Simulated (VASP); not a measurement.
Method: PBEsol GGA, VASP's PBE PAW potentials (set 64) (plane waves; VASP).

The input files of a VASP run:

### INCAR
```
ALGO=Normal
EDIFF=1E-7
ENCUT=400
GGA=PS
ICHARG=11
ISMEAR=0
LASPH=T
LCHARG=F
LMAXMIX=6
LORBIT=11
LREAL=F
LWAVE=F
NELM=100
PREC=Accurate
SIGMA=0.05
SYSTEM=HgSe
```

**POSCAR**
```
HgSe
1
    0.0000000000     3.0729425260     3.0729425260
    3.0729425260     0.0000000000     3.0729425260
    3.0729425260     3.0729425260     0.0000000000
Hg Se
1 1
Direct
  0.0000000000   1.0000000000   0.0000000000
  0.2500000000   0.2500000000   0.2500000000
```

KPOINTS:
```
k-points along high-symmetry lines
15
Line-mode
Reciprocal
  0.000000   0.000000   0.000000 ! GAMMA
 -0.500000  -0.500000   0.000000 ! X

 -0.500000  -0.500000   0.000000 ! X
 -0.375000  -0.375000   0.250000 ! U

 -0.375000  -0.000000   0.375000 ! K
  0.000000   0.000000   0.000000 ! GAMMA

  0.000000   0.000000   0.000000 ! GAMMA
 -0.000000  -0.000000   0.500000 ! L

 -0.000000  -0.000000   0.500000 ! L
 -0.500000  -0.250000   0.250000 ! W

 -0.500000  -0.250000   0.250000 ! W
 -0.500000  -0.500000   0.000000 ! X
```

POTCAR, in this order: Hg Se (PBE.64 set). Program: vasp_std. Read from the step before: CHGCAR.

The run wrote:

**OSZICAR**
```
       N       E                     dE             d eps       ncg     rms          rms(c)
DAV:   1     0.963306336280E+02    0.96331E+02   -0.75350E+03  2372   0.990E+02
DAV:   2    -0.348753797155E+00   -0.96679E+02   -0.92492E+02  2745   0.258E+02
DAV:   3    -0.397281974501E+01   -0.36241E+01   -0.36027E+01  2715   0.512E+01
DAV:   4    -0.399338303244E+01   -0.20563E-01   -0.20559E-01  2620   0.359E+00
DAV:   5    -0.399349816879E+01   -0.11514E-03   -0.11513E-03  2740   0.253E-01
DAV:   6    -0.399349942595E+01   -0.12572E-05   -0.12572E-05  2695   0.233E-02
DAV:   7    -0.399349944552E+01   -0.19574E-07   -0.19477E-07  2639   0.243E-03
   1 F= -.39934994E+01 E0= -.39918287E+01  d E =-.334153E-02
```

**OUTCAR**
```
 val. band max:        1.3144205825   @ k =   0.0000   0.0000   0.0000

 cond. band min:       1.3931393241   @ k =   0.0000   0.0000   0.0357



 k-point     1 :       0.0000    0.0000    0.0000
  band No.  band energies     occupation
      1     -11.9604      2.00000
      2      -5.6741      2.00000
      3      -5.6741      2.00000
      4      -5.6741      2.00000
      5      -4.9745      2.00000
      6      -4.9745      2.00000
      7       0.2436      2.00000
      8       1.3144      1.47641
      9       1.3144      1.47641
     10       1.3144      1.47641
     11       6.7711      0.00000
     12       6.7711      0.00000
     13       6.7711      0.00000

 k-point     2 :      -0.0357   -0.0357    0.0000
  band No.  band energies     occupation
      1     -11.9533      2.00000
      2      -5.6743      2.00000
      3      -5.6694      2.00000
      4      -5.6694      2.00000
      5      -4.9766      2.00000
      6      -4.9732      2.00000
      7       0.1160      2.00000
      8       1.2788      1.90000
      9       1.2788      1.90000
     10       1.4497      0.00142
     11       6.6653      0.00000
     12       6.8149      0.00000
     13       6.8149      0.00000

 k-point     3 :      -0.0714   -0.0714    0.0000
  band No.  band energies     occupation
      1     -11.9323      2.00000
      2      -5.6746      2.00000
      3      -5.6553      2.00000
      4      -5.6553      2.00000
      5      -4.9824      2.00000
      6      -4.9694      2.00000
      7      -0.1636      2.00000
      8       1.1762      1.99999
      9       1.1762      1.99999
     10       1.7509      0.00000
     11       6.4020      0.00000
     12       6.9428      0.00000
     13       6.9428      0.00000

 k-point     4 :      -0.1071   -0.1071    0.0000
  band No.  band energies     occupation
      1     -11.8982      2.00000
      2      -5.6740      2.00000
      3      -5.6323      2.00000
      4      -5.6323      2.00000
...
```

The density is held fixed in this step, so its total energy and stress have no physical meaning. Unless said otherwise, spin-orbit coupling is left out, though it shifts the bands of the heavy elements here.

The structure was generated: HgSe was put into the zinc blende type (F-43m), which need not be its known phase. It was relaxed first, which changed the volume by +18 %.
